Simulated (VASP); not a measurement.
# LaPRuO (P4/nmm) in VASP: relaxation of cell and atoms with PBE

Aim: the relaxation of cell and atoms of LaPRuO with PBE.

All numbers are computed with VASP 6.6.1; they aren't measurements. Logs are shortened: lines on timing, memory, paths and dates and some standing lists are left out, and cuts for length are marked.

### Step 1. Starting point

The structure is tetragonal, space group P4/nmm (No. 129). Conventional cell: a = 4.048 Å, b = 4.048 Å, c = 8.410 Å, α = 90.00°, β = 90.00°, γ = 90.00°. Around La (site symmetry 4mm) lie 4 O at 2.39 Å. Around P (site symmetry 4mm) lie 4 Ru at 2.37 Å. Ru (site symmetry -4m2) has 4 P at 2.37 Å as nearest neighbours. O (site symmetry -4m2) is surrounded by 4 La at 2.39 Å.

The cell was built by a generator and needn't be a form met in nature.

### Step 2. Relaxation of cell and atoms, PBE

File INCAR:

```
  ALGO = Normal
  EDIFF = 1E-7
  EDIFFG = -0.004
  ENCUT = 600
  GGA = PE
  IBRION = 2
  ISIF = 3
  ISMEAR = 0
  LASPH = T
  LCHARG = F
  LREAL = F
  LWAVE = F
  NELM = 100
  NSW = 80
  PREC = Accurate
  SIGMA = 0.02
```

File KPOINTS:

```
k-points
0
Gamma
  8 8 4
```

File POSCAR:

```
LaPRuO
1.0
    4.0480000000      0.0000000000      0.0000000000
    0.0000000000      4.0480000000      0.0000000000
    0.0000000000      0.0000000000      8.4100000000
La P Ru O
2 2 2 2
Direct
    0.0000000000      0.5000000000      0.8490630000
    0.5000000000      0.0000000000      0.1509370000
    0.5000000000      0.0000000000      0.6470500000
    0.0000000000      0.5000000000      0.3529500000
    0.0000000000      0.0000000000      0.5000000000
    0.5000000000      0.5000000000      0.5000000000
    0.5000000000      0.5000000000      0.0000000000
    0.0000000000      0.0000000000      0.0000000000
```

Potentials or basis: VASP PAW PBE potentials, release 64 (La, P, Ru_pv, O).

Started as:

```sh
$ cat potpaw_PBE.64/La/POTCAR potpaw_PBE.64/P/POTCAR potpaw_PBE.64/Ru_pv/POTCAR potpaw_PBE.64/O/POTCAR > POTCAR
$ mpirun -np 1 vasp_std > vasp.out
```

OUTCAR:

```text
EDIFF = 1E-7
   EDIFFG = -0.004
   ENCUT = 600
   GGA = PE
   IBRION = 2
   ISIF = 3
   ISMEAR = 0
   LASPH = T
   LREAL = F
   NELM = 100
   NSW = 80
   PREC = Accurate

 ion  position               nearest neighbor table
   1  0.000  0.500  0.849-   7 2.39   8 2.39   8 2.39   7 2.39
   2  0.500  0.000  0.151-   7 2.39   8 2.39   7 2.39   8 2.39
   3  0.500  0.000  0.647-   5 2.37   6 2.37   6 2.37   5 2.37
   4  0.000  0.500  0.353-   5 2.37   6 2.37   5 2.37   6 2.37
   5  0.000  0.000  0.500-   3 2.37   4 2.37   4 2.37   3 2.37   6 2.86   6 2.86   6 2.86   6 2.86

   6  0.500  0.500  0.500-   3 2.37   4 2.37   3 2.37   4 2.37   5 2.86   5 2.86   5 2.86   5 2.86

   7  0.500  0.500  0.000-   1 2.39   2 2.39   2 2.39   1 2.39
   8  0.000  0.000  0.000-   1 2.39   2 2.39   1 2.39   2 2.39

  LATTYP: Found a simple tetragonal cell.
 ALAT       =     4.0480000000
 C/A-ratio  =     2.0775691700

  Lattice vectors:

 A1 = (   4.0480000000,   0.0000000000,   0.0000000000)
 A2 = (   0.0000000000,   4.0480000000,   0.0000000000)
 A3 = (   0.0000000000,   0.0000000000,   8.4100000000)

Analysis of symmetry for initial positions (statically):
=====================================================================
 Subroutine PRICEL returns:
 Original cell was already a primitive cell.

 Routine SETGRP: Setting up the symmetry group for a
 simple tetragonal supercell.

 Subroutine GETGRP returns: Found 16 space group operations
 (whereof  8 operations were pure point group operations)
 out of a pool of 16 trial point group operations.

The static configuration has the point symmetry D_2d.
 The point group associated with its full space group is D_4h.

Analysis of symmetry for dynamics (positions and initial velocities):
=====================================================================
 Subroutine PRICEL returns:
 Original cell was already a primitive cell.

 Routine SETGRP: Setting up the symmetry group for a
 simple tetragonal supercell.

 Subroutine GETGRP returns: Found 16 space group operations
 (whereof  8 operations were pure point group operations)
 out of a pool of 16 trial point group operations.

The dynamic configuration has the point symmetry D_2d.
 The point group associated with its full space group is D_4h.

 Subroutine INISYM returns: Found 16 space group operations
 (whereof  8 operations are pure point group operations),
 and found     1 'primitive' translations

----------------------------------------------------------------------------------------

                                     Primitive cell

  volume of cell :     137.8088

  direct lattice vectors                    reciprocal lattice vectors
     4.048000000  0.000000000  0.000000000     0.247035573  0.000000000  0.000000000
     0.000000000  4.048000000  0.000000000     0.000000000  0.247035573  0.000000000
     0.000000000  0.000000000  8.410000000     0.000000000  0.000000000  0.118906064

  length of vectors
     4.048000000  4.048000000  8.410000000     0.247035573  0.247035573  0.118906064

  position of ions in fractional coordinates (direct lattice)
     0.000000000  0.500000000  0.849063000
     0.500000000  0.000000000  0.150937000
     0.500000000  0.000000000  0.647050000
     0.000000000  0.500000000  0.352950000
     0.000000000  0.000000000  0.500000000
     0.500000000  0.500000000  0.500000000
     0.500000000  0.500000000  0.000000000
     0.000000000  0.000000000  0.000000000

  ion indices of the primitive-cell ions
   primitive index   ion index
                 1           1
                 2           2
                 3           3
                 4           4
                 5           5
                 6           6
                 7           7
                 8           8

----------------------------------------------------------------------------------------

 KPOINTS: k-points

Automatic generation of k-mesh.
 Grid dimensions read from file:
 generate k-points for:    8    8    4

 Generating k-lattice:

  Cartesian coordinates                     Fractional coordinates (reciprocal lattice)
     0.030879447  0.000000000  0.000000000     0.125000000  0.000000000  0.000000000
     0.000000000  0.030879447  0.000000000     0.000000000  0.125000000  0.000000000
     0.000000000  0.000000000  0.029726516     0.000000000  0.000000000  0.250000000

  Length of vectors
     0.030879447  0.030879447  0.029726516

  Shift w.r.t. Gamma in fractional coordinates (k-lattice)
     0.000000000  0.000000000  0.000000000

 Subroutine IBZKPT returns following result:
 ===========================================

 Found     45 irreducible k-points:

 Following reciprocal coordinates:
            Coordinates               Weight
  0.000000  0.000000  0.000000      1.000000
  0.125000  0.000000  0.000000      4.000000
  0.250000  0.000000  0.000000      4.000000
  0.375000  0.000000  0.000000      4.000000
  0.500000  0.000000  0.000000      2.000000
  0.125000  0.125000  0.000000      4.000000
[... 16 lines left out ...]
  0.375000  0.125000  0.250000     16.000000
  0.500000  0.125000  0.250000      8.000000
 [... further k-points ...]
   k-points           NKPTS =     45   k-points in BZ     NKDIM =     45   number of bands    NBANDS=     43
   number of dos      NEDOS =    301   number of ions     NIONS =      8
   total plane-waves  NPLWV =  71680
   dimension x,y,z NGX =    32 NGY =   32 NGZ =   70
   dimension x,y,z NGXF=    64 NGYF=   64 NGZF=  140
   ions per type =               2   2   2   2
   NGX,Y,Z   is equivalent  to a cutoff of  13.14, 13.14, 13.84 a.u.
   NGXF,Y,Z  is equivalent  to a cutoff of  26.28, 26.28, 27.67 a.u.
 SYSTEM =  unknown system
   PREC   = accura    normal or accurate (medium, high low for compatibility)
   ISTART =      0    job   : 0-new  1-cont  2-samecut
   ICHARG =      2    charge: 1-file 2-atom 10-const
   ISPIN  =      1    spin polarized calculation?
   LNONCOLLINEAR =      F non collinear calculations
   LSORBIT =      F    spin-orbit coupling
   LASPH  =      T    aspherical Exc in radial PAW
   ENCUT  =  600.0 eV  44.10 Ry    6.64 a.u.   8.08  8.08 16.80*2*pi/ulx,y,z
   NELM   =    100;   NELMIN=  2; NELMDL= -5     # of ELM steps
   EDIFF  = 0.1E-06   stopping-criterion for ELM
   LREAL  =      F    real-space projection
   EDIFFG = -.4E-02   stopping-criterion for IOM
   NSW    =     80    number of steps for IOM
   IBRION =      2    ionic relax: 0-MD 1-quasi-New 2-CG
   NFREE  =      1    steps in history (QN), initial steepest desc. (CG)
   ISIF   =      3    stress and relaxation
   ISYM   =      2    0-nonsym 1-usesym 2-fastsym
   POTIM  = 0.5000    time-step for ionic-motion
   TEBEG  =    0.0;   TEEND  =   0.0 temperature during run
   PSTRESS=    0.0 pullay stress
   NELECT =      72.0000    total number of electrons
   NUPDOWN=      -1.0000    fix difference up-down
   EMIN   =  10.00;   EMAX   =-10.00  energy-range for DOS
   EFERMI =   0.00;   METHOD = LEGACY
   ISMEAR =     0;   SIGMA  =   0.02  broadening in eV -4-tet -1-fermi 0-gaus
   EFERMI_NEDOS =   21; number of points for ismear=-14 and -15
   IALGO  =     38    algorithm
   IMIX   =      4    mixing-type and parameters
     AMIX     =   0.40;   BMIX     =  1.00
     AMIX_MAG =   1.60;   BMIX_MAG =  1.00
  volume/ion in A,a.u.               =      17.23       116.25
  Fermi-wavevector in a.u.,A,eV,Ry     =   1.318540  2.491679 23.654380  1.738548
  Thomas-Fermi vector in A             =   2.448503
   LORBIT       =      0    0 simple, 1 ext, 2 COOP (PROOUT), +10 PAW based schemes
   GGA     = PE    functional components
   LHFCALC =     F    Hartree Fock is set to
   AEXX    =    0.0000 exact exchange contribution
   IVDW    =     0    specifies the selected vdW correction
   LEPSILON=     F    determine dielectric tensor
   LRPA    =     F    only Hartree local field effects (RPA)
 conjugate gradient relaxation of ions
 non-spin polarized calculation
 Gauss-broadening in eV      SIGMA  =   0.02
  energy-cutoff  :      600.00
  volume of cell :      137.81
 maximum number of plane-waves:      4645
   NGX = 17   NGY = 17   NGZ = 33

--------------------------------------- Ionic step        1  -------------------------------------------

 number of electron      72.0000014 magnetization

 Free energy of the ion-electron system (eV)
  ---------------------------------------------------
  ext. energy  EPLUGINS =         0.00000000
  ---------------------------------------------------
  free energy    TOTEN  =       -65.37871604 eV

  energy without entropy =      -65.37770913  energy(sigma->0) =      -65.37821259

------------------------ aborting loop because EDIFF is reached ----------------------------------------

  FORCE on cell =-STRESS in cart. coord.  units (eV):
  Direction    XX          YY          ZZ          XY          YZ          ZX
  --------------------------------------------------------------------------------------
  -------------------------------------------------------------------------------------
  Total       -1.1142013     -1.1142013     -1.0997832      0.0000000      0.0000000      0.0000000
  in kB      -12.9538011    -12.9538011    -12.7861758      0.0000000      0.0000000      0.0000000
  external PRESSURE =     -12.8979260 kB  Pullay stress =       0.0000000 kB
[... 107 lines left out ...]
  FREE ENERGIE OF THE ION-ELECTRON SYSTEM (eV)
  ---------------------------------------------------
  free  energy   TOTEN  =       -65.4646538565 eV

  energy  without entropy=      -65.4634994694  energy(sigma->0) =      -65.46407666

[... ionic steps 4 to 12 ...]

--------------------------------------- Ionic step       13  -------------------------------------------

 number of electron      72.0000019 magnetization

------------------------ aborting loop because EDIFF is reached ----------------------------------------
[... 79 lines left out ...]
--------------------------------------- Ionic step       15  -------------------------------------------

 number of electron      72.0000019 magnetization

 Free energy of the ion-electron system (eV)
  ---------------------------------------------------
  ext. energy  EPLUGINS =         0.00000000
  ---------------------------------------------------
  free energy    TOTEN  =       -65.52563175 eV

  energy without entropy =      -65.52496302  energy(sigma->0) =      -65.52529739

 E-fermi :   8.5888     XC(G=0): -10.9845

 val. band max:        8.5707028335   @ k =   0.1250   0.1250   0.2500
 cond. band min:       8.5947928107   @ k =   0.1250   0.1250   0.5000
 fundamental gap:      0.0240899772
 Fermi energy:         8.5888118787

 k-point     1 :       0.0000    0.0000    0.0000
  band No.  band energies     occupation
      1     -34.0061      2.00000
      2     -34.0061      2.00000
      3     -33.7307      2.00000
      4     -33.7307      2.00000
      5     -33.6222      2.00000
      6     -33.5521      2.00000
[... 1093 lines left out ...]
     42      11.4676      0.00000
     43      11.6362      0.00000

 [... further k-points ...]

------------------------ aborting loop because EDIFF is reached ----------------------------------------

  FORCE on cell =-STRESS in cart. coord.  units (eV):
  Direction    XX          YY          ZZ          XY          YZ          ZX
  --------------------------------------------------------------------------------------
  -------------------------------------------------------------------------------------
  Total       -0.0036782     -0.0036782      0.0076178      0.0000000     -0.0000000      0.0000000
  in kB       -0.0420345     -0.0420345      0.0870568      0.0000000     -0.0000000      0.0000000
  external PRESSURE =       0.0009959 kB  Pullay stress =       0.0000000 kB
[... 23 lines left out ...]
  FREE ENERGIE OF THE ION-ELECTRON SYSTEM (eV)
  ---------------------------------------------------
  free  energy   TOTEN  =       -65.5256317519 eV

  energy  without entropy=      -65.5249630194  energy(sigma->0) =      -65.52529739

 reached required accuracy - stopping structural energy minimisation
```

Run time: 63 min. Hardware: 1 thread of Intel Xeon Platinum 8488C (Sapphire Rapids), shared host; peak memory 0.53 GiB.

What came out:

```yaml
Free_energy: -65.5256 eV
Relaxed_volume: 17.52 Å³/atom
Relaxed_cell: a = 4.062 Å, b = 4.062 Å, c = 8.498 Å, α = 90.00°, β = 90.00°, γ = 90.00°
Space_group_after_relaxing_to_0.05_Å: P4/nmm (No. 129)
Energy_gained_by_relaxing: 18.4 meV/atom
Ionic_steps: 15
Pressure_after_relaxing: 0.0 GPa
Band_gap_on_the_k_mesh: none (metal or under the smearing width)
```

Forces in eV/Å, atoms in the order of the input:
```
La   0.000  0.000  0.002
La   0.000  0.000 -0.002
P    0.000  0.000 -0.003
P    0.000  0.000  0.003
Ru   0.000  0.000  0.000
Ru   0.000  0.000  0.000
O    0.000  0.000  0.000
O    0.000  0.000  0.000
```

The path:
| step | energy change (eV) | largest force (eV/Å) | pressure (GPa) | volume (Å³) |
| --- | --- | --- | --- | --- |
| 1 | 0.0000 | 1.0998 | -1.29 | 137.81 |
| 2 | -0.0760 | 0.2575 | 4.38 | 135.06 |
| 3 | -0.0859 | 0.4025 | 2.82 | 135.76 |
| 4 | -0.1418 | 0.1700 | -0.12 | 140.05 |
| 5 | -0.1420 | 0.1593 | 0.01 | 139.85 |
| 6 | -0.1458 | 0.0362 | -0.03 | 140.02 |
| 7 | -0.1465 | 0.0408 | -0.05 | 140.12 |
| 8 | -0.1468 | 0.0165 | 0.15 | 140.02 |
| 9 | -0.1468 | 0.0167 | 0.14 | 140.02 |
| 10 | -0.1469 | 0.0235 | -0.09 | 140.29 |
| 11 | -0.1469 | 0.0071 | 0.00 | 140.18 |
| 12 | -0.1469 | 0.0066 | 0.00 | 140.18 |
| 13 | -0.1469 | 0.0050 | 0.08 | 140.10 |
| 14 | -0.1469 | 0.0062 | 0.01 | 140.18 |
| 15 | -0.1469 | 0.0029 | 0.00 | 140.20 |

Final structure:
```
CELL_PARAMETERS angstrom
4.06171 0.00000 0.00000
0.00000 4.06171 0.00000
0.00000 0.00000 8.49805
ATOMIC_POSITIONS crystal
La 0.00000 0.50000 0.85529
La 0.50000 0.00000 0.14471
P 0.50000 0.00000 0.63610
P 0.00000 0.50000 0.36390
Ru 0.00000 0.00000 0.50000
Ru 0.50000 0.50000 0.50000
O 0.50000 0.50000 0.00000
O 0.00000 0.00000 0.00000
```

Levels at points of the mesh, in eV from the Fermi level:
```tsv
k point	band 34	band 35	band 36	band 37	band 38	band 39
(0.00, 0.00, 0.00)	-0.06	0.35	0.35	1.47	1.52	2.40
(0.50, 0.00, 0.00)	-1.95	-0.79	-0.79	1.69	1.69	1.92
(0.50, 0.50, 0.00)	-1.81	-0.70	-0.70	-0.64	-0.64	1.69
(0.00, 0.00, 0.50)	0.09	0.34	0.34	1.19	1.47	1.89
(0.50, 0.00, 0.50)	-1.91	-0.87	-0.87	1.87	1.87	2.05
(0.50, 0.50, 0.50)	-1.90	-0.71	-0.71	-0.64	-0.64	1.69
```

The run has no spin-orbit coupling, so splittings on La are missing.
